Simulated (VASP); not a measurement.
# HgPd2I4 (a cell with a defect) in VASP: a series of runs, part 2 of 2

VASP 6.6.1. Earlier steps stand in the parts before.

### Step 4. Single point, PBE

Input file INCAR:

```
  PREC = Accurate
  ENCUT = 520
  EDIFF = 1E-6
  ISMEAR = -1
  SIGMA = 0.05
  LREAL = F
  LASPH = T
  NELM = 100
  ALGO = Fast
  ISIF = 2
  LWAVE = F
  LCHARG = T
  GGA = PE
  LELF = T
  LVHAR = T
  NBANDS = 39
```

Input file KPOINTS:

```
regular mesh
0
Gamma
  3 3 3
```

Input file POSCAR:

```
HgPd2I4
1.0
   -0.0493860000      6.1030260000     -0.0255290000
    6.1102110000     -0.0493860000     -0.0034260000
    3.0338550000      3.0524720000     -6.2598810000
I Pd Hg
4 2 1
Direct
    0.4133182889      0.3995152587      0.7099741446
    0.6063527970      0.1196718866      0.2546258345
    0.1366770076      0.5756913142      0.2556389577
    0.2075477248      0.7463203825      0.5159089479
    0.8732875098      0.8810983129      0.7311043453
    0.7365148006      0.2351463530      0.4900506738
    0.9988095269      0.0397904413     -0.0026661738
```

Launch:

```console
> cat potpaw_PBE.64/I/POTCAR potpaw_PBE.64/Pd/POTCAR potpaw_PBE.64/Hg/POTCAR > POTCAR
> mpirun -np 1 vasp_std > vasp.out
```

Wall time 95 s (1 thread of Intel Xeon 6975P-C (Granite Rapids), shared host); peak memory 0.4 GiB.

The run converged. Its results:

```
Free energy            : -11.5378 eV
Pressure               : 10.1 GPa
Largest force          : 4.577 eV/Å
Band gap on the k mesh : none (metal or under the smearing width)
```

Forces in eV/Å, atoms in the order of the input:
```
I   -1.387  3.002 -1.599
I    2.429  0.920  1.327
I   -1.882 -1.012  1.931
I    2.045 -3.397 -2.287
Pd   0.375  0.136 -0.612
Pd   0.088  0.276  0.169
Hg  -1.668  0.074  1.071
```

Stress tensor (GPa, compression positive):
```
 9.93  0.72  1.12
 0.72 11.11  1.64
 1.12  1.64  9.20
```

Levels at points of the mesh, in eV from the Fermi level:
| k point | band 28 | band 29 | band 30 | band 31 | band 32 | band 33 |
| --- | --- | --- | --- | --- | --- | --- |
| (0.00, 0.00, 0.00) | -0.79 | -0.56 | -0.06 | 0.10 | 0.62 | 1.75 |

Caveat: the k mesh is coarse (spacing up to 0.38 Å⁻¹), so the values aren't converged. Spin-orbit coupling is left out, which matters for the levels of Hg, I.

### Step 5. Molecular dynamics, PBE

Input file INCAR:

```
SYSTEM = HgPd2I4
  PREC = Accurate
  ENCUT = 520
  EDIFF = 1E-5
  ISMEAR = -1
  SIGMA = 0.05
  LREAL = .FALSE.
  LASPH = .TRUE.
  NELM = 100
  ALGO = Fast
  ISIF = 2
  LWAVE = .FALSE.
  LCHARG = .FALSE.
  GGA = PE
  IBRION = 0
  NSW = 30
  POTIM = 1.0
  TEBEG = 300.0
  TEEND = 300.0
  ISYM = 0
  NELMIN = 4
  RANDOM_SEED = 973081 0 0
  MDALGO = 1
  ANDERSEN_PROB = 0.0
```

Input file KPOINTS:

```
regular mesh
0
G
  3 3 3
  0 0 0
```

Input file POSCAR:

```
HgPd2I4
1.0
   -0.0493860000      6.1030260000     -0.0255290000
    6.1102110000     -0.0493860000     -0.0034260000
    3.0338550000      3.0524720000     -6.2598810000
I Pd Hg
4 2 1
Direct
    0.3906300000      0.4223120000      0.7034600000
    0.5931890000      0.0849890000      0.2616910000
    0.1454180000      0.5883870000      0.2630600000
    0.2392910000      0.7353940000      0.5018680000
    0.8635250000      0.8911640000      0.7123120000
    0.7489200000      0.2238120000      0.5020240000
    0.9944770000      0.0468640000      0.0047910000
```

Potentials or basis: VASP PAW PBE potentials, release 64 (I, Pd, Hg).

Launch:

```console
> cat potpaw_PBE.64/I/POTCAR potpaw_PBE.64/Pd/POTCAR potpaw_PBE.64/Hg/POTCAR > POTCAR
> mpirun -np 1 vasp_std > vasp.out
```

OUTCAR:

```text
SYSTEM = HgPd2I4
   PREC = Accurate
   ENCUT = 520
   EDIFF = 1E-5
   ISMEAR = -1
   LREAL = .FALSE.
   LASPH = .TRUE.
   NELM = 100
   ISIF = 2
   GGA = PE
   IBRION = 0
   NSW = 30
   POTIM = 1.0
   TEBEG = 300.0
   ISYM = 0
   NELMIN = 4

 ion  position               nearest neighbor table
   1  0.391  0.422  0.703-   4 2.39   6 2.73   7 2.75
   2  0.593  0.085  0.262-   4 2.48   7 2.53   6 2.75
   3  0.145  0.588  0.263-   4 2.56   6 2.68   7 3.12
   4  0.239  0.735  0.502-   1 2.39   2 2.48   3 2.56   5 2.66
   5  0.864  0.891  0.712-   6 2.35   4 2.66   7 3.09
   6  0.749  0.224  0.502-   5 2.35   3 2.68   1 2.73   2 2.75
   7  0.994  0.047  0.005-   2 2.53   1 2.75   5 3.09   3 3.12

IMPORTANT INFORMATION: All symmetrisations will be switched off!
NOSYMM: (Re-)initialisation of all symmetry stuff for point group C_1.

----------------------------------------------------------------------------------------

                                     Primitive cell

  volume of cell :     232.8766

  direct lattice vectors                    reciprocal lattice vectors
    -0.049386000  6.103026000 -0.025529000     0.001372436  0.164201961  0.080734068
     6.110211000 -0.049386000 -0.003426000     0.163718831  0.001660114  0.080155940
     3.033855000  3.052472000 -6.259881000    -0.000095200 -0.000670556 -0.160120564
[... 142 lines left out ...]
  Total       22.0779393     25.0295669     24.4260017      0.6326752     -1.7022112     10.6911093
  in kB      151.8949047    172.2019260    168.0494337      4.3527674    -11.7111112     73.5541938
  external PRESSURE =     164.0487548 kB  Pullay stress =       0.0000000 kB
[... 130 lines left out ...]
  ENERGY OF THE ELECTRON-ION-THERMOSTAT SYSTEM (eV)
  ---------------------------------------------------
% ion-electron   TOTEN  =        -7.043050  see above
  kinetic energy EKIN   =         0.295660
  kin. lattice  EKIN_LAT=         0.000000  (temperature  381.22 K)
  nose potential ES     =         0.000000
  nose kinetic   EPS    =         0.000000
  ---------------------------------------------------
  total energy   ETOTAL =        -6.747389 eV

[... ionic steps 4 to 27 ...]

--------------------------------------- Ionic step       28  -------------------------------------------

 number of electron      60.0000002 magnetization

------------------------ aborting loop because EDIFF is reached ----------------------------------------
[... 97 lines left out ...]
--------------------------------------- Ionic step       30  -------------------------------------------

 number of electron      60.0000000 magnetization

 Free energy of the ion-electron system (eV)
  ---------------------------------------------------
  ext. energy  EPLUGINS =         0.00000000
  ---------------------------------------------------
  free energy    TOTEN  =       -11.94805235 eV

  energy without entropy =      -11.88381954  energy(sigma->0) =      -11.91593595

 E-fermi :   4.2021     XC(G=0):  -8.7408

 val. band max:        4.1776563375   @ k =   0.3333   0.3333   0.3333
 cond. band min:       4.2070178346   @ k =   0.3333  -0.0000   0.3333
 fundamental gap:      0.0293614971
 Fermi energy:         4.2020864235

 k-point     1 :       0.0000    0.0000    0.0000
  band No.  band energies     occupation
      1     -11.2543      2.00000
      2      -9.6767      2.00000
      3      -9.1653      2.00000
      4      -8.5191      2.00000
      5      -3.5032      2.00000
      6      -3.3670      2.00000
[... 575 lines left out ...]
  ENERGY OF THE ELECTRON-ION-THERMOSTAT SYSTEM (eV)
  ---------------------------------------------------
% ion-electron   TOTEN  =       -11.948052  see above
  kinetic energy EKIN   =         5.199239
  kin. lattice  EKIN_LAT=         0.000000  (temperature 6703.81 K)
  nose potential ES     =         0.000000
  nose kinetic   EPS    =         0.000000
  ---------------------------------------------------
  total energy   ETOTAL =        -6.748814 eV
```

OSZICAR:

```text
N       E                     dE             d eps       ncg     rms          rms(c)
DAV:   1     0.399592122885E+03    0.39959E+03   -0.25915E+04  1008   0.144E+03
DAV:   2     0.205022641349E+02   -0.37909E+03   -0.36876E+03  1164   0.285E+02
DAV:   3    -0.803285116241E+01   -0.28535E+02   -0.28009E+02  1224   0.756E+01
[... 181 lines left out ...]
       N       E                     dE             d eps       ncg     rms          rms(c)
DAV:   1    -0.119480447607E+02   -0.16527E+00   -0.88120E-03   996   0.152E+00    0.166E-02
RMM:   2    -0.119480510165E+02   -0.62558E-05   -0.84022E-05   735   0.301E-02    0.849E-03
RMM:   3    -0.119480523889E+02   -0.13724E-05   -0.15067E-05   592   0.149E-02    0.501E-03
RMM:   4    -0.119480523524E+02    0.36436E-07   -0.38796E-06   461   0.807E-03
     30 T=  6704. E= -.67488136E+01 F= -.11948052E+02 E0= -.11915936E+02  EK= 0.51992E+01 SP= 0.00E+00 SK= 0.00E+00
```

CONTCAR:

```text
HgPd2I4
   1.00000000000000
    -0.0493860000000000    6.1030259999999998   -0.0255290000000000
     6.1102109999999996   -0.0493860000000000   -0.0034260000000000
     3.0338550000000000    3.0524719999999999   -6.2598810000000000
  I               Pd              Hg
     4     2     1
Direct
     0.4062110422612204    0.3930446933934962    0.7141980714407368
     0.6103882013870848    0.1198005106108366    0.2513911396347795
     0.1547741637015246    0.5750326898690499    0.2360032077365882
     0.1937957096165466    0.7466097644941376    0.5264395692840242
     0.8720551381814552    0.8898642450427361    0.7197497965197281
     0.7321599316810847    0.2270007253861898    0.5031681306903369
     1.0009682750273137    0.0437072329502059    0.0015330375140998

 -0.77085335E-02  0.92964083E-02 -0.43864696E-02
  0.10272798E-01  0.39769117E-02  0.37358855E-02
 -0.83672845E-02 -0.26892519E-02  0.83333645E-02
  0.81267100E-02 -0.12353581E-01 -0.85108212E-02
 -0.28008672E-03  0.42023947E-02 -0.33280496E-02
  0.22761413E-02 -0.45937332E-02  0.12979698E-02
 -0.25290679E-02  0.13271078E-02  0.16008912E-02

           1
   1.00000000000000
  0.10000000E+01  0.00000000E+00  0.00000000E+00  0.00000000E+00
  0.40737281E+00  0.39144649E+00  0.71489494E+00
  0.61135693E+00  0.12178842E+00  0.25078930E+00
  0.15499389E+00  0.57432631E+00  0.23467146E+00
  0.19109127E+00  0.74723756E+00  0.52780984E+00
  0.87247611E+00  0.88955860E+00  0.72027989E+00
  0.73151355E+00  0.22746979E+00  0.50296316E+00
[... 13 lines left out ...]
  0.00000000E+00  0.00000000E+00  0.00000000E+00
  0.00000000E+00  0.00000000E+00  0.00000000E+00
```

Wall time 11 min (1 thread of Intel Xeon 6975P-C (Granite Rapids), shared host); peak memory 0.54 GiB.

Step by step:
```tsv
step	potential energy change (eV)	largest force (eV/Å)	pressure (GPa)	volume (Å³)	temperature (K)
1	0.0000	9.1684	16.40	232.88	304
2	-0.0205	9.1717	16.36	232.88	330
3	-0.0600	9.1558	16.32	232.88	381
4	-0.1184	9.1277	16.22	232.88	456
5	-0.1951	9.0795	16.11	232.88	555
6	-0.2898	9.0150	15.97	232.88	677
7	-0.4016	8.9329	15.80	232.88	822
8	-0.5298	8.8360	15.61	232.88	987
9	-0.6734	8.7237	15.39	232.88	1172
10	-0.8312	8.5966	15.16	232.88	1375
11	-1.0021	8.4554	14.90	232.88	1596
12	-1.1849	8.3008	14.63	232.88	1831
13	-1.3782	8.1343	14.35	232.88	2080
14	-1.5807	7.9569	14.06	232.88	2341
15	-1.7910	7.7688	13.76	232.88	2612
16	-2.0079	7.5710	13.45	232.88	2892
17	-2.2298	7.3637	13.14	232.88	3178
18	-2.4555	7.1469	12.82	232.88	3469
19	-2.6836	6.9198	12.51	232.88	3763
20	-2.9129	6.6804	12.19	232.88	4059
21	-3.1420	6.4266	11.89	232.88	4354
22	-3.3694	6.1551	11.60	232.88	4647
23	-3.5939	5.8647	11.30	232.88	4936
24	-3.8139	5.5523	11.04	232.88	5220
25	-4.0282	5.2172	10.77	232.88	5496
26	-4.2352	4.8574	10.53	232.88	5763
27	-4.4336	4.4743	10.31	232.88	6019
28	-4.6222	4.0663	10.10	232.88	6262
29	-4.7997	3.6343	9.92	232.88	6491
30	-4.9650	3.1814	9.77	232.88	6704
```

Caveat: the k mesh is coarse (spacing up to 0.38 Å⁻¹), so the values aren't converged. Spin-orbit coupling is left out, which matters for the levels of Hg, I.
